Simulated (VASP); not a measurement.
All values below come from PBE GGA, VASP's PBE PAW potentials (set 64) (plane waves; VASP).

The input files of a VASP run:

### KPOINTS
```
k-points along high-symmetry lines
10
Line-mode
Reciprocal
  0.000000   0.000000   0.000000 ! GAMMA
  0.500000  -0.000000   0.000000 ! M

  0.500000  -0.000000   0.000000 ! M
  0.333333   0.333333   0.000000 ! K

  0.333333   0.333333   0.000000 ! K
  0.000000   0.000000   0.000000 ! GAMMA

  0.000000   0.000000   0.000000 ! GAMMA
  0.000000   0.000000   0.500000 ! A

  0.000000   0.000000   0.500000 ! A
  0.500000  -0.000000   0.500000 ! L

  0.500000  -0.000000   0.500000 ! L
  0.333333   0.333333   0.500000 ! H

  0.333333   0.333333   0.500000 ! H
  0.000000   0.000000   0.500000 ! A

  0.500000  -0.000000   0.500000 ! L
  0.500000  -0.000000   0.000000 ! M

  0.333333   0.333333   0.500000 ! H
  0.333333   0.333333   0.000000 ! K
```

INCAR:
```
LMAXMIX  =  4   ! l cut-off of mixed one-centre charges
SIGMA  =  0.05
LORBIT  =  11   ! lm-projected
ALGO  =  Normal   ! blocked Davidson
ICHARG  =  11   ! fixed density
LASPH  =  .TRUE.   ! aspherical one-centre terms
ENCUT  =  520
SYSTEM  =  CdI2
ISMEAR  =  0   ! Gaussian
LREAL  =  .FALSE.
EDIFF  =  1E-7   ! SCF stop (eV)
LWAVE  =  .FALSE.
GGA  =  PE   ! PBE
PREC  =  Accurate
LCHARG  =  .FALSE.
NELM  =  100
```

File POSCAR:
```
CdI2
4.3367830
  0.4999999558  -0.8660253980   0.0000000000
  0.4999999558   0.8660253980   0.0000000000
  0.0000000000   0.0000000000   1.7438756215
Cd I
1 2
Direct
  1.0000000000   0.0000000000   0.0000000000
  0.3333330000   0.6666670000   0.2275839459
  0.6666670000   0.3333330000   0.7724160541
```

POTCAR, in this order: Cd I (PBE.64 set). Program: vasp_std. Read from the step before: CHGCAR.

The run wrote:

File OUTCAR:
```
 ion  position               nearest neighbor table
   1  0.000  0.000  0.000-   2 3.04   3 3.04   3 3.04   2 3.04   3 3.04   2 3.04
   2  0.333  0.667  0.228-   1 3.04   1 3.04   1 3.04
   3  0.667  0.333  0.772-   1 3.04   1 3.04   1 3.04
  LATTYP: Found a hexagonal cell.
 ALAT       =     4.3367828822
 C/A-ratio  =     1.7438756688
 Subroutine PRICEL returns:
 Original cell was already a primitive cell.
 Subroutine GETGRP returns: Found 12 space group operations
The static configuration has the point symmetry D_3d.
The dynamic configuration has the point symmetry D_3d.
 Subroutine INISYM returns: Found 12 space group operations
   k-points           NKPTS =     90   k-points in BZ     NKDIM =     90   number of bands    NBANDS=     17
   number of dos      NEDOS =    301   number of ions     NIONS =      3
   total plane-waves  NPLWV =  57344
   dimension x,y,z NGX =    32 NGY =   32 NGZ =   56
   dimension x,y,z NGXF=    64 NGYF=   64 NGZF=  112
   ions per type =               1   2
   PREC   = accura    normal or accurate (medium, high low for compatibility)
   ISTART =      0    job   : 0-new  1-cont  2-samecut
   ICHARG =     11    charge: 1-file 2-atom 10-const
   ISPIN  =      1    spin polarized calculation?
   LNONCOLLINEAR =      F non collinear calculations
   LSORBIT =      F    spin-orbit coupling
...
```

File OSZICAR:
```
       N       E                     dE             d eps       ncg     rms          rms(c)
DAV:   1     0.163817202501E+03    0.16382E+03   -0.11458E+04  3060   0.128E+03
DAV:   2     0.432780947618E+01   -0.15949E+03   -0.15660E+03  3838   0.276E+02
DAV:   3    -0.487388718724E+01   -0.92017E+01   -0.91858E+01  3537   0.676E+01
DAV:   4    -0.502831632318E+01   -0.15443E+00   -0.15440E+00  4699   0.808E+00
DAV:   5    -0.502908399699E+01   -0.76767E-03   -0.76766E-03  3842   0.569E-01
DAV:   6    -0.502910047812E+01   -0.16481E-04   -0.16481E-04  4752   0.660E-02
DAV:   7    -0.502910056126E+01   -0.83141E-07   -0.83186E-07  3836   0.466E-03
   1 F= -.50291006E+01 E0= -.50291006E+01  d E =-.338404E-15
```

### OUTCAR
```
 val. band max:        0.7842286806   @ k =   0.1667   0.0000   0.0000

 cond. band min:       3.1993461301   @ k =   0.5000   0.0000   0.5000



 k-point     1 :       0.0000    0.0000    0.0000
  band No.  band energies     occupation
      1     -10.9581      2.00000
      2     -10.4464      2.00000
      3      -6.6408      2.00000
      4      -6.6408      2.00000
      5      -6.5315      2.00000
      6      -6.4694      2.00000
      7      -6.4694      2.00000
      8      -2.4435      2.00000
      9       0.4782      2.00000
     10       0.5371      2.00000
     11       0.5371      2.00000
     12       0.7386      2.00000
     13       0.7386      2.00000
     14       3.2359      0.00000
     15       5.3294      0.00000
     16       7.0741      0.00000
     17       7.0741      0.00000

 k-point     2 :       0.0556    0.0000    0.0000
  band No.  band energies     occupation
      1     -10.9451      2.00000
      2     -10.4439      2.00000
      3      -6.6387      2.00000
      4      -6.6342      2.00000
      5      -6.5290      2.00000
      6      -6.4701      2.00000
      7      -6.4691      2.00000
      8      -2.4351      2.00000
      9       0.3741      2.00000
     10       0.4784      2.00000
     11       0.4802      2.00000
     12       0.6718      2.00000
     13       0.7593      2.00000
     14       3.3578      0.00000
     15       5.4540      0.00000
     16       6.8846      0.00000
     17       7.1204      0.00000

 k-point     3 :       0.1111    0.0000    0.0000
  band No.  band energies     occupation
      1     -10.9069      2.00000
      2     -10.4366      2.00000
      3      -6.6329      2.00000
      4      -6.6152      2.00000
      5      -6.5218      2.00000
      6      -6.4720      2.00000
      7      -6.4680      2.00000
      8      -2.4130      2.00000
      9       0.0097      2.00000
     10       0.3479      2.00000
     11       0.4194      2.00000
     12       0.5219      2.00000
...
```

The density is held fixed in this step, so its total energy and stress have no physical meaning. Without a dispersion term in the relaxation, distances and binding between the weakly bound layers, chains or molecules are unreliable, and so is what depends on them. Unless said otherwise, spin-orbit coupling is left out, though it shifts the bands of the heavy elements here.

The compound is CdI2 in the 1T layered structure. It was relaxed first, which changed the volume by +15 %.
